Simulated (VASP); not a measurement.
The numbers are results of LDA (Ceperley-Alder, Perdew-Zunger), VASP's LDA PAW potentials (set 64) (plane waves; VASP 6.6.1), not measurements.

The input files of a VASP run:

KPOINTS:
```
Automatic
0
Gamma
5 7 7
```

INCAR:
```
SYSTEM = HgTe
PREC = Accurate
ENCUT = 500
EDIFF = 1E-6
NELM = 100
ALGO = Normal
LREAL = .FALSE.
LASPH = .TRUE.
ISMEAR = 1
SIGMA = 0.1
LMAXMIX = 6
LWAVE = .FALSE.
LCHARG = .FALSE.
IBRION = 2
ISIF = 3
NSW = 30
EDIFFG = -0.01
LATTICE_CONSTRAINTS = .FALSE. .FALSE. .TRUE.
```

POSCAR:
```
HgTe
1.0
  6.3671555321   0.0000000000   0.0000000000
  0.0000000000   4.5649998338   0.0000000000
  0.0000000000   0.0000000000   4.5832598332
Hg Te
2 2
Cart
  0.0000000000   0.0000000000   0.0000000000
  3.1835777660   2.2824999169   2.2916299166
  1.5917888830   0.0000000000   2.2916299166
  4.7753666491   2.2824999169   0.0000000000
```

POTCAR, in this order: Hg Te (LDA.64 set). Program: vasp_std.

Output

OUTCAR:
```
 ion  position               nearest neighbor table
   1  0.000  0.000  0.000-   4 2.78   4 2.78   3 2.79   3 2.79
   2  0.500  0.500  0.500-   3 2.78   3 2.78   4 2.79   4 2.79
   3  0.250  0.000  0.500-   2 2.78   2 2.78   1 2.79   1 2.79
   4  0.750  0.500  0.000-   1 2.78   1 2.78   2 2.79   2 2.79
  LATTYP: Found a simple orthorhombic cell.
 ALAT       =     4.5649998338
 B/A-ratio  =     1.0040000000
 C/A-ratio  =     1.3947767281
 Subroutine PRICEL returns following result:
  LATTYP: Found a body centered orthorhombic cell.
 ALAT       =     4.5649998338
 B/A-ratio  =     1.0040000000
 C/A-ratio  =     1.3947767281
 Subroutine GETGRP returns: Found  4 space group operations
The static configuration has the point symmetry C_2v.
The dynamic configuration has the point symmetry C_2v.
 Subroutine INISYM returns: Found  4 space group operations
 Subroutine IBZKPT returns following result:
 Found     48 irreducible k-points:

 Following reciprocal coordinates:
            Coordinates               Weight
  0.000000  0.000000  0.000000      1.000000
  0.200000  0.000000  0.000000      2.000000
...
```

OSZICAR:
```
       N       E                     dE             d eps       ncg     rms          rms(c)
DAV:   1     0.237207677706E+03    0.23721E+03   -0.15668E+04  2112   0.138E+03
DAV:   2     0.286139707682E+01   -0.23435E+03   -0.22773E+03  2304   0.317E+02
DAV:   3    -0.103434995408E+02   -0.13205E+02   -0.13148E+02  2532   0.746E+01
DAV:   4    -0.105330134936E+02   -0.18951E+00   -0.18942E+00  2680   0.828E+00
DAV:   5    -0.105348920670E+02   -0.18786E-02   -0.18785E-02  2552   0.845E-01    0.116E+01
DAV:   6    -0.101005846197E+02    0.43431E+00   -0.11674E+00  2268   0.128E+01    0.872E+00
DAV:   7    -0.100805959894E+02    0.19989E-01   -0.39332E-01  2220   0.385E+00    0.275E+00
DAV:   8    -0.100724580210E+02    0.81380E-02   -0.55150E-02  2262   0.255E+00    0.945E-01
DAV:   9    -0.100723637405E+02    0.94280E-04   -0.45120E-03  2358   0.689E-01    0.298E-01
DAV:  10    -0.100722143677E+02    0.14937E-03   -0.57826E-04  2420   0.236E-01    0.527E-02
DAV:  11    -0.100722157978E+02   -0.14301E-05   -0.22766E-04  2220   0.133E-01    0.516E-02
DAV:  12    -0.100722129376E+02    0.28602E-05   -0.13467E-05  2366   0.340E-02    0.427E-02
DAV:  13    -0.100722105237E+02    0.24139E-05   -0.96192E-06  2286   0.215E-02    0.184E-02
DAV:  14    -0.100722104725E+02    0.51176E-07   -0.17453E-06  1200   0.118E-02
   1 F= -.10072210E+02 E0= -.10072192E+02  d E =-.100722E+02
       N       E                     dE             d eps       ncg     rms          rms(c)
DAV:   1    -0.100723812216E+02   -0.17070E-03   -0.23687E-02  2142   0.961E-01    0.595E-02
DAV:   2    -0.100723249848E+02    0.56237E-04   -0.25648E-04  2538   0.157E-01    0.269E-02
DAV:   3    -0.100723143147E+02    0.10670E-04   -0.25594E-05  2262   0.377E-02    0.209E-02
DAV:   4    -0.100723115320E+02    0.27827E-05   -0.45321E-06  2186   0.148E-02    0.439E-03
DAV:   5    -0.100723112610E+02    0.27101E-06   -0.11652E-06  1134   0.107E-02
   2 F= -.10072311E+02 E0= -.10072293E+02  d E =-.100788E-03
       N       E                     dE             d eps       ncg     rms          rms(c)
DAV:   1    -0.100729775804E+02   -0.66605E-03   -0.18450E-01  2118   0.269E+00    0.172E-01
DAV:   2    -0.100725360759E+02    0.44150E-03   -0.20064E-03  2526   0.440E-01    0.669E-02
DAV:   3    -0.100724515978E+02    0.84478E-04   -0.20350E-04  2244   0.106E-01    0.550E-02
DAV:   4    -0.100724306766E+02    0.20921E-04   -0.35990E-05  2432   0.412E-02    0.117E-02
DAV:   5    -0.100724287767E+02    0.18999E-05   -0.84200E-06  2316   0.281E-02    0.894E-03
DAV:   6    -0.100724287972E+02   -0.20465E-07   -0.74282E-07  1134   0.784E-03
   3 F= -.10072429E+02 E0= -.10072411E+02  d E =-.218325E-03
```

File OUTCAR:
```
------------------------ aborting loop because EDIFF is reached ----------------------------------------
  FORCE on cell =-STRESS in cart. coord.  units (eV):
  Direction    XX          YY          ZZ          XY          YZ          ZX
  --------------------------------------------------------------------------------------
  Total        0.2950275      0.2087225      0.0163536      0.0000000      0.0000000      0.0000000
  in kB        3.5429178      2.5065005      0.1963870      0.0000000      0.0000000      0.0000000
  external PRESSURE =       2.0819351 kB  Pullay stress =       0.0000000 kB
  volume of cell :      133.42
      direct lattice vectors                 reciprocal lattice vectors
     6.367155532  0.000000000  0.000000000     0.157056003  0.000000000  0.000000000
     0.000000000  4.564999834  0.000000000     0.000000000  0.219058058  0.000000000
     0.000000000  0.000000000  4.590138304     0.000000000  0.000000000  0.217858359
 POSITION                                       TOTAL-FORCE (eV/Angst)
 -----------------------------------------------------------------------------------
      0.00420      0.00000      0.00000        -0.001574      0.000000     -0.000000
      3.18777      2.28250      2.29507        -0.001574     -0.000000     -0.000000
      1.58759      0.00000      2.29507         0.001574      0.000000      0.000000
      4.77117      2.28250      0.00000         0.001574      0.000000      0.000000
 -----------------------------------------------------------------------------------
    total drift:                               -0.000196      0.000000      0.000000
  FREE ENERGIE OF THE ION-ELECTRON SYSTEM (eV)
  ---------------------------------------------------
  free  energy   TOTEN  =       -10.0724287972 eV

  energy  without entropy=      -10.0723760052  energy(sigma->0) =      -10.07241120

 reached required accuracy - stopping structural energy minimisation
```
(Selected blocks of OUTCAR.)

### CONTCAR
```
HgTe
   1.00000000000000
     6.3671555321000000    0.0000000000000000    0.0000000000000000
     0.0000000000000000    4.5649998338000000    0.0000000000000000
     0.0000000000000000    0.0000000000000000    4.5901383039512593
  Hg              Te
     2     2
Direct
     0.0006589310126307    0.0000000000000000    0.0000000000000000
     0.5006589310126307    0.5000000000000000    0.5000000000000000
     0.2493410689873693    0.0000000000000000    0.5000000000000000
     0.7493410689873693    0.5000000000000000    0.0000000000000000
```

OUTCAR:
```
 val. band max:        3.0265991724   @ k =   0.0000   0.0000   0.0000

 cond. band min:       3.0692242822   @ k =   0.0000   0.0000   0.0000


 Fermi energy:         3.0488226295

 k-point     1 :       0.0000    0.0000    0.0000
  band No.  band energies     occupation
      1      -9.0949      2.00000
      2      -8.2926      2.00000
      3      -4.4165      2.00000
      4      -4.4107      2.00000
      5      -4.4106      2.00000
      6      -4.2455      2.00000
      7      -4.0603      2.00000
      8      -4.0603      2.00000
      9      -3.8717      2.00000
     10      -3.8589      2.00000
     11      -3.8030      2.00000
     12      -3.3878      2.00000
     13      -2.4571      2.00000
     14       0.6173      2.00000
     15       0.6656      2.00000
     16       2.1935      2.00000
     17       3.0015      1.71019
     18       3.0266      1.36604
     19       3.0692      0.66254
     20       4.7634     -0.00000
     21       5.2806      0.00000
     22       7.1483      0.00000

 k-point     2 :       0.2000    0.0000    0.0000
  band No.  band energies     occupation
      1      -9.0252      2.00000
      2      -8.3763      2.00000
      3      -4.4067      2.00000
      4      -4.3886      2.00000
      5      -4.3831      2.00000
      6      -4.2565      2.00000
      7      -4.1019      2.00000
      8      -4.1012      2.00000
      9      -3.8695      2.00000
     10      -3.8652      2.00000
     11      -3.8096      2.00000
     12      -3.6497      2.00000
     13      -1.9204      2.00000
     14       0.7953      2.00000
     15       0.8424      2.00000
     16       1.3326      2.00000
     17       2.6728      2.00000
     18       2.7031      2.00001
     19       3.9089     -0.00000
     20       4.7688     -0.00000
     21       5.4661      0.00000
     22       6.6028      0.00000

 k-point     3 :       0.4000    0.0000    0.0000
  band No.  band energies     occupation
      1      -8.8361      2.00000
...
```

Unless said otherwise, spin-orbit coupling is left out, though it shifts the bands of the heavy elements here.

The compound is HgTe in the zinc blende structure. This is a bulk cell without vacuum, strained as a (110) film would be: -1 % along x and +0 % along y, with z left free to relax. These strains count from a relaxed cell that was itself slightly off cubic, so they aren't exact strains of ideal cubic zinc blende. Symmetry was kept, so distortions that lower it aren't found.
